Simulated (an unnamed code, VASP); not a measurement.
# H89C3S3O52F9 in two plane-wave programs

Aim: how closely do two programs agree when they are given the same cell, functional and k mesh? The cell is taken from a series of runs on this material, whose earlier steps may have relaxed, scaled, displaced or heated it; both programs get it as it stands.

Method: plane waves, with VASP 6.6.1 beside it; PBE with D3(BJ), in the unnamed code.

### 1. Set-up

The cell holds 156 atoms: 52 O, 3 S, 3 C, 9 F and 89 H. Its edges and angles: a = 11.825 Å, b = 11.825 Å, c = 11.825 Å, α = 90.0°, β = 90.0°, γ = 90.0°. The cell carries charge −1.

### 2. VASP: single point, PBE with D3(BJ)

With cell and atoms fixed, the geometry can't cause a difference; cores, projectors, grids and the points listed under the comparison can.

Lines of VASP's logs that name or quote its potential files are left out.

Contents of INCAR:

```
SYSTEM = H89C3S3O52F9
PREC = Accurate
ENCUT = 600
EDIFF = 1E-06
NELM = 200
ISMEAR = -1
SIGMA = 0.01
LREAL = Auto
ALGO = Normal
GGA = PE
IVDW = 12
NELECT = 495
NBANDS = 356
ISPIN = 2
MAGMOM = -0 -0 -0 -0 -0 -0 -0 -0 -0 0 0 0 0 0 0 0 0 0 0 0 0 0 0 0 0 0 0 0 0 0 0 0 0 0 0 0 0 0 0 0 0 0 0 0 -0 0 0 0 0 0 0 0 0 0 0 -0 -0 -0 -0 -0 -0 -0 -0 -0 -0 -0 -0 -0 -0 -0 -0 -0 -0 -0 -0 -0 -0 -0 -0 -0 -0 -0 -0 -0 -0 -0 -0 -0 -0 -0 -0 -0 -0 -0 -0 -0 -0 -0 -0 -0 -0 -0 -0 -0 -0 -0 -0 -0 -0 -0 -0 -0 -0 -0 -0 -0 -0 -0 -0 -0 -0 -0 -0 -0 -0 -0 -0 -0 -0 -0 -0 -0 -0 -0 -0 -0 -0 -0 -0 -0 -0 -0 -0 -0 -0 -0 -0 -0 -0 -0 -0 -0 -0 -0 -0 -0
LORBIT = 11
LWAVE = .FALSE.
LCHARG = .FALSE.
ISIF = 2
LASPH = .TRUE.
GGA_COMPAT = .FALSE.
```

Contents of POSCAR:

```
H89C3S3O52F9
1.0
   11.8252400000      0.0000000000      0.0000000000
    0.0000000000     11.8252400000      0.0000000000
    0.0000000000      0.0000000000     11.8252400000
O S C F H
52 3 3 9 89
Direct
    0.7856500000      0.2957400000      0.5164000000
    0.8062900000      0.2337100000      0.7145700000
    0.9145700000      0.1370000000      0.5632300000
    0.2839500000      0.5327300000      0.5127700000
    0.1056500000      0.4312500000      0.5570700000
    0.2754000000      0.4035900000      0.6763500000
    0.5233400000      0.7386500000      0.2606000000
    0.3350000000      0.8301300000      0.2788200000
    0.4151700000      0.7901000000      0.0895200000
    0.1337200000      0.6677200000      0.3787600000
    0.9667200000      0.1273100000      0.2508900000
    0.7072700000      0.6620600000      0.5935900000
    0.1397400000      0.8890000000      0.1397400000
    0.2781400000      0.2180600000      0.8264700000
    0.4408900000      0.8866100000      0.5204100000
    0.7622400000      0.1772000000      0.2584800000
    0.1682300000      0.5816400000      0.1801500000
    0.8631400000      0.9174300000      0.8455900000
    0.0184000000      0.7747900000      0.7552700000
    0.6420300000      0.8119200000      0.4513100000
    0.5108000000      0.4042700000      0.7302100000
    0.3610200000      0.4500700000      0.1554200000
    0.6818300000      0.3937200000      0.2447200000
    0.8741300000      0.8701200000      0.4332400000
    0.6002000000      0.8256100000      0.9439700000
    0.5032400000      0.2260200000      0.8675300000
    0.0658600000      0.9134400000      0.5846600000
    0.6248100000      0.4667400000      0.5292600000
    0.6226700000      0.0389600000      0.8738300000
    0.3760900000      0.7062700000      0.6593400000
[... 120 atom lines left out ...]
    0.2405100000      0.2921100000      0.9430700000
    0.1715900000      0.4007500000      0.9797300000
    0.8313700000      0.1271100000      0.9881900000
    0.7077100000      0.0837000000      0.9794200000
    0.8123700000      0.6180800000      0.2024800000
    0.7575000000      0.5233000000      0.2733700000
```

Contents of KPOINTS:

```
Automatic mesh
0
Gamma
1 1 1
0 0 0
```

Potentials, in the order of the species: O, S, C, F and H (PBE family, release 64).

The run is started by

```
> export OMP_NUM_THREADS=3
> mpirun -np 1 vasp_gam
```

Numbers of over 12 decimals in the logs are rounded to 6 here.

Output:

```text
[banner, memory and clock lines left out]
running    1 mpi-ranks, on    1 nodes
[...]
Offloading initialized ...    1 GPUs detected
[...]
LDA part: xc-table for (Slater+PW92), standard interpolation
 POSCAR, INCAR and KPOINTS ok, starting setup
[...]
entering main loop
       N       E                     dE             d eps       ncg     rms          rms(c)
DAV:   1     0.455847124597E+04    0.45585E+04   -0.30211E+05  1488   0.147E+03
DAV:   2    -0.395711401180E+03   -0.49542E+04   -0.47479E+04  1760   0.347E+02
DAV:   3    -0.846525341980E+03   -0.45081E+03   -0.44770E+03  1752   0.109E+02
DAV:   4    -0.854577414060E+03   -0.80521E+01   -0.80196E+01  1744   0.158E+01
DAV:   5    -0.854746710838E+03   -0.16930E+00   -0.16908E+00  1800   0.212E+00BRMIX: very serious problems
 the old and the new charge density differ
 old charge density:   494.00000 new  495.00000
    0.832E+01
DAV:   6    -0.782293918068E+03    0.72453E+02   -0.23968E+02  1712   0.273E+01    0.416E+01
DAV:   7    -0.781883991510E+03    0.40993E+00   -0.19738E+01  1728   0.771E+00    0.168E+01
DAV:   8    -0.781304466457E+03    0.57953E+00   -0.19280E+00  1760   0.281E+00    0.403E+00
DAV:   9    -0.781236748080E+03    0.67718E-01   -0.23749E-01  1784   0.113E+00    0.734E-01
[...]
DAV:  16    -0.781246651060E+03    0.92198E-05   -0.12486E-04  1696   0.284E-02    0.183E-02
DAV:  17    -0.781246649198E+03    0.18619E-05   -0.24520E-05  1600   0.137E-02    0.949E-03
DAV:  18    -0.781246648564E+03    0.63434E-06   -0.66663E-06  1552   0.866E-03
   1 F= -.78743433E+03 E0= -.78742740E+03  d E =-.138629E-01  mag=     0.0000
```

Hardware: 1 × NVIDIA H100 80GB HBM3 (shared with other runs) with 1 MPI rank × 3 threads of AMD EPYC 7R13 (Zen 3), shared host.

From OUTCAR (step 2):

```text
 magnetization (x)
# of ion       s       p       d       tot
------------------------------------------
    1        0.000  -0.000   0.000  -0.000
    2        0.000  -0.000   0.000   0.000
    3        0.000  -0.000   0.000  -0.000
    4       -0.000  -0.000   0.000  -0.000
    5        0.000  -0.000   0.000   0.000
    6        0.000  -0.000   0.000   0.000
[...]
154        0.000  -0.000   0.000   0.000
  155       -0.000   0.000   0.000  -0.000
  156       -0.000   0.000   0.000   0.000
--------------------------------------------------
tot          0.000  -0.000   0.000   0.000
```

This run allows spin, but its moments start at zero, where symmetry between the spins tends to hold them. Its electron count is odd, so without a moment it is a metal by construction.

### 3. The unnamed code: single point, PBE with D3(BJ)

The unnamed code runs on its default PAW (the set named soft_2) files.

The same cell, functional, mesh and smearing now go to the unnamed code, which takes its cutoff from its data sets.

Contents of input.yaml:

```yaml
crystal:
  lattice:
    - [11.82524, 0.0, 0.0]
    - [0.0, 11.82524, 0.0]
    - [0.0, 0.0, 11.82524]
  atoms:
    - { symbol: O, position: [0.78565, 0.29574, 0.5164] }
    - { symbol: S, position: [0.81512, 0.20179, 0.59365] }
    - { symbol: O, position: [0.80629, 0.23371, 0.71457] }
    - { symbol: O, position: [0.91457, 0.137, 0.56323] }
    - { symbol: C, position: [0.69269, 0.10329, 0.5741] }
    - { symbol: F, position: [0.59564, 0.15291, 0.60702] }
    - { symbol: F, position: [0.70828, 0.00901, 0.63822] }
    - { symbol: F, position: [0.6831, 0.07168, 0.46625] }
    - { symbol: O, position: [0.28395, 0.53273, 0.51277] }
    - { symbol: S, position: [0.22948, 0.43306, 0.5634] }
    - { symbol: O, position: [0.10565, 0.43125, 0.55707] }
    - { symbol: O, position: [0.2754, 0.40359, 0.67635] }
    - { symbol: C, position: [0.27403, 0.3104, 0.47274] }
    - { symbol: F, position: [0.22967, 0.21453, 0.51374] }
    - { symbol: F, position: [0.38739, 0.30177, 0.47253] }
    - { symbol: F, position: [0.23774, 0.32627, 0.36631] }
    - { symbol: O, position: [0.52334, 0.73865, 0.2606] }
    - { symbol: S, position: [0.43675, 0.81325, 0.21064] }
    - { symbol: O, position: [0.335, 0.83013, 0.27882] }
    - { symbol: O, position: [0.41517, 0.7901, 0.08952] }
    - { symbol: C, position: [0.5055, 0.95753, 0.20843] }
    - { symbol: F, position: [0.49808, 0.00595, 0.31075] }
    - { symbol: F, position: [0.45342, 0.0244, 0.13251] }
    - { symbol: F, position: [0.6155, 0.94886, 0.17992] }
    - { symbol: O, position: [0.13372, 0.66772, 0.37876] }
    - { symbol: H, position: [0.18459, 0.62745, 0.43036] }
    - { symbol: H, position: [0.02317, 0.65884, 0.40726] }
    - { symbol: H, position: [0.15073, 0.63588, 0.30029] }
    - { symbol: O, position: [0.96672, 0.12731, 0.25089] }
    - { symbol: H, position: [0.95621, 0.04135, 0.23224] }
[... 120 atom lines left out ...]
    - { symbol: O, position: [0.76025, 0.12493, 0.03143] }
    - { symbol: H, position: [0.83137, 0.12711, 0.98819] }
    - { symbol: H, position: [0.70771, 0.0837, 0.97942] }
    - { symbol: O, position: [0.78775, 0.60121, 0.28047] }
    - { symbol: H, position: [0.81237, 0.61808, 0.20248] }
    - { symbol: H, position: [0.7575, 0.5233, 0.27337] }
total_charge: -1
kpoints:
  mp_grid: { grid: [1, 1, 1] }
hamiltonian:
  xc: pbe
  dispersion: d3bj
scf:
  occupations: { method: fermi_dirac, width: 0.01 }
  lower_state_search: "off"
output:
  forces: true
  stress: true
  populations: true
  dos:
    method: { smearing: { sigma: 0.15 } }
    de: 0.1
    projected: { site_lists: { C: [C], F: [F], H: [H], O: [O], S: [S] } }
  eigenvalues: true
  write_density: true
  write_potential: true
  volumetric_format: npy
magnetization:
  spin_polarized: true
  initial_magnetization: 1
```

The run is started by

```
> dft run input.yaml --threads 4 --pin off --max-ram 8192MiB --backend cpu --events-out ev --progress --plain --runs-dir out
```

Output:

```text
Engine: dft, x86_64-unknown-linux-gnu
Pseudopotentials: kind: paw
Pseudopotential: O, paw, valence charge 6, recommended cutoff 420 eV (normal), O.paw
Pseudopotential: S, paw, valence charge 6, recommended cutoff 420 eV (normal), S.paw
Pseudopotential: C, paw, valence charge 4, recommended cutoff 420 eV (normal), C.paw
Pseudopotential: F, paw, valence charge 7, recommended cutoff 420 eV (normal), F.paw
Pseudopotential: H, paw, valence charge 1, recommended cutoff 420 eV (normal), H.paw
Functional definition: PBE
  parameter kappa = 0.804
  parameter beta = 0.066725
  exchange = pbe_x(kappa = kappa, mu = beta*pi^2/3)
  correlation = pbe_c(beta = beta)
Crystal: 156 atoms, lattice volume = 1653.598 Å³
Basis set: ecut = 420 eV, 32423 PW (Γ), exchange–correlation on 160×160×160 points (8 copies of the dense FFT grid, shifted against one another)
Bands: 404, of which v1, the nominal top of the filled ones, is band 248 counted from 1 (247 counted from 0)
Symmetry: 1 space group operations
Space group: P1 (ITA 1), of the structure as read, at distance tolerance 1.2e-4 Å
Magnetic group: BNS 1.1 (UNI 1), of the structure as read, at distance tolerance 1.2e-4 Å
k-points: 1
Non-local potential: O, projectors of the file, l = 0: 2, l = 1: 2, l = 2: 1
Non-local potential: S, projectors of the file, l = 0: 2, l = 1: 2, l = 2: 2
Non-local potential: C, projectors of the file, l = 0: 2, l = 1: 2, l = 2: 1
Non-local potential: F, projectors of the file, l = 0: 2, l = 1: 2, l = 2: 1
Non-local potential: H, projectors of the file, l = 0: 2, l = 1: 1
PAW form: soft (Blöchl's): semilocal exchange-correlation on the pseudo side does not see the compensation charge
PAW one-centre angular grid: O, 110 points (default); XC on 64 Gauss nodes
PAW one-centre angular grid: S, 110 points (default); XC on 64 Gauss nodes
PAW one-centre angular grid: C, 110 points (default); XC on 64 Gauss nodes
PAW one-centre angular grid: F, 110 points (default); XC on 64 Gauss nodes
PAW one-centre angular grid: H, 110 points (default); XC on 64 Gauss nodes
Starting moments: Σ|m| = 1 μB on 156 of 156 sites
Initial wavefunctions: pseudopotential atomic-orbital guess
Functional: x = pbe(κ = 0.804, μ = 0.219515), c = pbe(β = 0.066725)
SCF iter   1: F=—  HF=-41727.651515 eV  |F-HF|=—  |Δ(HF+E_count)|=         —  Δρ=5.86e-2 (↑5.83e-2 ↓5.86e-2)  dr2=1.94e2  dr2_m=3.60e-3  M=1.000 μB ∫|m|=1.006 μB  β_m=1.00  ethr=3.10e-3  ⟨swp⟩=6.0  Hψ=3746  notcnv=0  defer=34
preconditioner: auto → Resta (q_TF=auto, 2.231 Å⁻¹)  ε∞=2.3  [insulator: Δε(μ)=1.051 eV  Ē_g=15.562 eV  σ=0.010 eV  W_gap=1.00  n_scr=304 (ndim 8)  ℏωp=17.6 eV  f_vac=0.202  D(μ)=0.00/eV (n_scr^D=0)  ε∞_Penn≈2.3]
spin=Collinear: Resta preconditioning applied to the charge; magnetization (m = ρ↑ − ρ↓) channel mixes plain (no charge-response kernel on spin).
SCF iter   2: F=—  HF=-41680.277364 eV  |F-HF|=—  |Δ(HF+E_count)|=         —  Δρ=2.74e-2 (↑2.73e-2 ↓2.74e-2)  dr2=3.95e1  dr2_m=4.00e-4  M=0.676 μB ∫|m|=0.702 μB  β_m=0.30  ethr=3.10e-3  ⟨swp⟩=3.0  Hψ=1432  notcnv=0  defer=300
Mixer restart at iter 2: flushing history
SCF iter   3: F=—  HF=-41673.114707 eV  |F-HF|=—  |Δ(HF+E_count)|=    7.16e0  Δρ=1.81e-2 (↑1.81e-2 ↓1.81e-2)  dr2=1.33e1  dr2_m=3.57e-4  M=0.617 μB ∫|m|=0.641 μB  β_m=0.30  ethr=3.10e-3  ⟨swp⟩=3.0  Hψ=1347  notcnv=0  defer=300
SCF iter   4: F=—  HF=-41670.725230 eV  |F-HF|=—  |Δ(HF+E_count)|=    2.39e0  Δρ=9.21e-3 (↑9.21e-3 ↓9.11e-3)  dr2=2.41e0  dr2_m=4.52e-4  M=0.477 μB ∫|m|=0.503 μB  β_m=0.30  ethr=2.69e-3  ⟨swp⟩=3.0  Hψ=874  notcnv=0  defer=300
SCF iter   5: F=—  HF=-41670.415935 eV  |F-HF|=—  |Δ(HF+E_count)|=   3.09e-1  Δρ=1.44e-3 (↑1.44e-3 ↓1.35e-3)  dr2=8.33e-2  dr2_m=8.79e-4  M=0.174 μB ∫|m|=0.201 μB  β_m=0.30  ethr=4.86e-4  ⟨swp⟩=3.0  Hψ=1414  notcnv=0  defer=300
SCF iter   6: F=—  HF=-41670.447020 eV  |F-HF|=—  |Δ(HF+E_count)|=   3.11e-2  Δρ=1.00e-3 (↑1.00e-3 ↓9.90e-4)  dr2=3.73e-2  dr2_m=7.14e-4  M=0.069 μB ∫|m|=0.097 μB  β_m=0.30  ethr=1.68e-5  ⟨swp⟩=3.0  Hψ=751  notcnv=0  defer=300
SCF iter   7: F=—  HF=-41670.477603 eV  |F-HF|=—  |Δ(HF+E_count)|=   3.06e-2  Δρ=3.98e-4 (↑3.98e-4 ↓3.76e-4)  dr2=5.15e-3  dr2_m=6.38e-4  M=-0.045 μB ∫|m|=0.057 μB  β_m=0.30  ethr=7.54e-6  ⟨swp⟩=4.0  Hψ=904  notcnv=0  defer=300
SCF iter   8: F=—  HF=-41670.483882 eV  |F-HF|=—  |Δ(HF+E_count)|=   6.28e-3  Δρ=2.17e-4 (↑1.66e-4 ↓2.17e-4)  dr2=6.91e-4  dr2_m=3.35e-4  M=-0.053 μB ∫|m|=0.059 μB  β_m=0.30  ethr=1.04e-6  ⟨swp⟩=3.0  Hψ=874  notcnv=0  defer=300
SCF iter   9: F=—  HF=-41670.484821 eV  |F-HF|=—  |Δ(HF+E_count)|=   9.39e-4  Δρ=1.06e-4 (↑1.06e-4 ↓1.06e-4)  dr2=1.32e-4  dr2_m=1.32e-4  M=-0.028 μB ∫|m|=0.034 μB  β_m=0.30  ethr=1.40e-7  ⟨swp⟩=2.5  Hψ=942  notcnv=0  defer=300
[...]
--- Löwdin populations: 156 sites ---
  site symbol       q [e]    m [muB]
     0      O      6.7548    -0.0000
     1      S      3.7316    -0.0000
     2      O      6.7631    -0.0000
     3      O      6.7335    -0.0000
     4      C      3.3471    -0.0000
     5      F      7.2154    -0.0000
     6      F      7.2240    -0.0000
     7      F      7.1930    -0.0000
     8      O      6.7356    -0.0000
     9      S      3.7561    -0.0000
    10      O      6.7320    -0.0000
    11      O      6.7501    -0.0000
    12      C      3.3185    -0.0000
    13      F      7.2020    -0.0000
    14      F      7.2121    -0.0000
    15      F      7.2093    -0.0000
    16      O      6.7508    -0.0000
    17      S      3.7564    -0.0000
    18      O      6.7270    -0.0000
    19      O      6.7492    -0.0000
    20      C      3.3395    -0.0000
    21      F      7.2052    -0.0000
    22      F      7.2148    -0.0000
    23      F      7.2149    -0.0000
[...]
148      H      0.6272    -0.0000
   149      H      0.6228    -0.0000
   150      O      6.6818     0.0000
   151      H      0.6232    -0.0000
   152      H      0.6241    -0.0000
   153      O      6.6900     0.0000
   154      H      0.6239    -0.0000
   155      H      0.6202    -0.0000
  spilling = 0.012269 (of n_electrons = 495.000000)
```

Run time: 48 s. Hardware: 4 threads of Intel Xeon Platinum 8488C (Sapphire Rapids), shared host; peak memory 3.6 GiB.

In the SCF lines HF is the Harris–Foulkes energy and dr2 the Hartree energy of the density residual, in eV; the loop may stop once dr2 is under the threshold and the program's other checks hold. Hψ counts applications of the Hamiltonian.

### 4. Differences

Known differences besides the potentials themselves: the cutoff is 420 eV in the unnamed code and 600 eV in VASP (PREC = Accurate, projectors in real space). Total energies have different zeros and are not compared.

Forces on 7 of the 156 atoms, those with the largest forces and the largest differences (eV/Å; atoms numbered as in POSCAR):

| atom | unnamed code x, y, z | VASP x, y, z |
| --- | --- | --- |
| F59 | -0.006, 0.010, -0.002 | -0.348, 0.194, 0.121 |
| F61 | 0.010, 0.015, 0.004 | -0.019, -0.101, -0.407 |
| F62 | -0.003, 0.016, -0.006 | -0.171, -0.334, 0.155 |
| F63 | 0.013, -0.008, -0.002 | 0.424, -0.030, 0.007 |
| F64 | -0.009, 0.001, 0.007 | -0.146, 0.071, -0.373 |
| F65 | 0.009, 0.009, -0.007 | -0.026, 0.175, 0.368 |
| F66 | -0.003, -0.008, 0.005 | -0.196, 0.223, -0.270 |

The forces differ by 86 meV/Å r.m.s., where the r.m.s. force is 0.011 eV/Å in the unnamed code and 0.087 eV/Å in VASP: the atoms lie near their places of rest in the unnamed code, so a percentage would say little (all taken over all components). The cell carries a charge of -1 e against a uniform background, so its pressure also hangs on how the neutralising background is counted, and in a defect's cell a gap may be the spacing between its levels.

### 5. What came out

| Property | Result |
| --- | --- |
| r.m.s. force difference (single point, PBE with D3(BJ)) | 86 meV/Å |

What this shows: The r.m.s. force difference is 86 meV/Å (single point, PBE with D3(BJ)), beyond the 12 meV/Å picked in this series as the mark of a large difference. What causes the difference of the single point, PBE with D3(BJ) pair stays open here. Such differences can come from data sets, numerical settings and the points named under the comparisons, not from the functional's error against experiment.

[Lines on the potential files, build, host, timing and source positions are cut from VASP's logs without a mark.]

[Logs are printed without paths, hosts, clocks, repeated set-up lines and the standing remarks that a program may print on its own settings, such as how far it seeks lower states.]

[Hosts, paths, dates, database ids (printed as entryN), source tags and the programs' standing remarks are cut or masked in the printed files.]

[VASP runs that did not converge can be left out without a line of their own.]
